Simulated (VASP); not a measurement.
Calculation: RPBE GGA, VASP's PBE PAW potentials (set 64) (plane waves; VASP).

VASP input:

KPOINTS:
```
k-points along high-symmetry lines
15
Line-mode
Reciprocal
  0.000000   0.000000   0.000000 ! GAMMA
  0.500000   0.000000   0.500000 ! X

  0.500000   0.000000   0.500000 ! X
  0.625000   0.250000   0.625000 ! U

  0.375000   0.375000   0.750000 ! K
  0.000000   0.000000   0.000000 ! GAMMA

  0.000000   0.000000   0.000000 ! GAMMA
  0.500000   0.500000   0.500000 ! L

  0.500000   0.500000   0.500000 ! L
  0.500000   0.250000   0.750000 ! W

  0.500000   0.250000   0.750000 ! W
  0.500000   0.000000   0.500000 ! X
```

### POSCAR
```
NbC
1
    0.0000000000     2.2507898835     2.2507898835
    2.2507898835     0.0000000000     2.2507898835
    2.2507898835     2.2507898835     0.0000000000
Nb C
1 1
Direct
  0.0000000000   0.0000000000   0.0000000000
  0.5000000000   0.5000000000   0.5000000000
```

### INCAR
```
! general
SYSTEM   =  NbC
PREC     =  Accurate
ENCUT    =  520
LREAL    =  F
LASPH    =  T
ICHARG   =  11

! electronic loop
EDIFF    =  1E-7
NELM     =  100
ALGO     =  Normal
LMAXMIX  =  4

! smearing
ISMEAR   =  0
SIGMA    =  0.05

! functional
GGA      =  RP

! output
LWAVE    =  F
LCHARG   =  F
LORBIT   =  11
```

POTCAR, in this order: Nb_sv C (PBE.64 set). Program: vasp_std. Read from the step before: CHGCAR.

The run wrote:

File OUTCAR:
```
 ion  position               nearest neighbor table
   1  0.000  0.000  0.000-   2 2.25   2 2.25   2 2.25   2 2.25   2 2.25   2 2.25
   2  0.500  0.500  0.500-   1 2.25   1 2.25   1 2.25   1 2.25   1 2.25   1 2.25
  LATTYP: Found a face centered cubic cell.
 ALAT       =     4.5015797670
 Subroutine PRICEL returns:
 Original cell was already a primitive cell.
 Subroutine GETGRP returns: Found 48 space group operations
The static configuration has the point symmetry O_h .
The dynamic configuration has the point symmetry O_h .
 Subroutine INISYM returns: Found 48 space group operations
   k-points           NKPTS =     90   k-points in BZ     NKDIM =     90   number of bands    NBANDS=     12
   number of dos      NEDOS =    301   number of ions     NIONS =      2
   total plane-waves  NPLWV =  13824
   dimension x,y,z NGX =    24 NGY =   24 NGZ =   24
   dimension x,y,z NGXF=    48 NGYF=   48 NGZF=   48
   ions per type =               1   1
   PREC   = accura    normal or accurate (medium, high low for compatibility)
   ISTART =      0    job   : 0-new  1-cont  2-samecut
   ICHARG =     11    charge: 1-file 2-atom 10-const
   ISPIN  =      1    spin polarized calculation?
   LNONCOLLINEAR =      F non collinear calculations
   LSORBIT =      F    spin-orbit coupling
   INIWAV =      1    electr: 0-lowe 1-rand  2-diag
   ENCUT  =  520.0 eV  38.22 Ry    6.18 a.u.   5.92  5.92  5.92*2*pi/ulx,y,z
...
```

**OSZICAR**
```
       N       E                     dE             d eps       ncg     rms          rms(c)
DAV:   1     0.156014368275E+03    0.15601E+03   -0.93966E+03  2168   0.142E+03
DAV:   2    -0.819427709698E+01   -0.16421E+03   -0.15842E+03  2484   0.497E+02
DAV:   3    -0.162186037529E+02   -0.80243E+01   -0.75415E+01  3156   0.887E+01
DAV:   4    -0.167346551699E+02   -0.51605E+00   -0.50438E+00  3308   0.213E+01
DAV:   5    -0.167591595912E+02   -0.24504E-01   -0.24358E-01  3288   0.370E+00
DAV:   6    -0.167600892450E+02   -0.92965E-03   -0.88102E-03  3300   0.530E-01
DAV:   7    -0.167601830932E+02   -0.93848E-04   -0.93109E-04  3060   0.645E-02
DAV:   8    -0.167601928309E+02   -0.97377E-05   -0.96438E-05  2752   0.106E-02
DAV:   9    -0.167601934191E+02   -0.58817E-06   -0.58824E-06  2088   0.245E-03
DAV:  10    -0.167601934896E+02   -0.70486E-07   -0.69182E-07  1896   0.997E-04
   1 F= -.16760193E+02 E0= -.16759531E+02  d E =-.132511E-02
```

OUTCAR:
```
 val. band max:       11.7729393781   @ k =   0.5000   0.1071   0.6071

 cond. band min:      11.8047572144   @ k =   0.0357   0.0357   0.0357



 k-point     1 :       0.0000    0.0000    0.0000
  band No.  band energies     occupation
      1     -43.4719      2.00000
      2     -19.1923      2.00000
      3     -19.1923      2.00000
      4     -19.1923      2.00000
      5      -1.0338      2.00000
      6      11.0876      2.00000
      7      11.0876      2.00000
      8      11.0876      2.00000
      9      12.1495      0.00000
     10      12.1495      0.00000
     11      12.1495      0.00000
     12      12.6815      0.00000

 k-point     2 :       0.0357    0.0000    0.0357
  band No.  band energies     occupation
      1     -43.4703      2.00000
      2     -19.2019      2.00000
      3     -19.1956      2.00000
      4     -19.1956      2.00000
      5      -0.9919      2.00000
      6      10.9772      2.00000
      7      10.9772      2.00000
      8      11.0365      2.00000
      9      11.3565      2.00000
     10      12.3167      0.00000
     11      12.3167      0.00000
     12      12.6987      0.00000

 k-point     3 :       0.0714    0.0000    0.0714
  band No.  band energies     occupation
      1     -43.4656      2.00000
      2     -19.2302      2.00000
      3     -19.2055      2.00000
      4     -19.2055      2.00000
      5      -0.8696      2.00000
      6      10.3840      2.00000
      7      10.7632      2.00000
      8      10.7632      2.00000
      9      10.8902      2.00000
     10      12.6980      0.00000
     11      12.6980      0.00000
     12      12.7484      0.00000

 k-point     4 :       0.1071    0.0000    0.1071
  band No.  band energies     occupation
      1     -43.4580      2.00000
      2     -19.2753      2.00000
      3     -19.2214      2.00000
      4     -19.2214      2.00000
      5      -0.6766      2.00000
      6       9.4691      2.00000
      7      10.5592      2.00000
...
```

The density is held fixed in this step, so its total energy and stress have no physical meaning.

The compound is NbC in the rock salt structure. It was relaxed first. The electron count is odd and the run is not spin-polarised, which forces a metal.
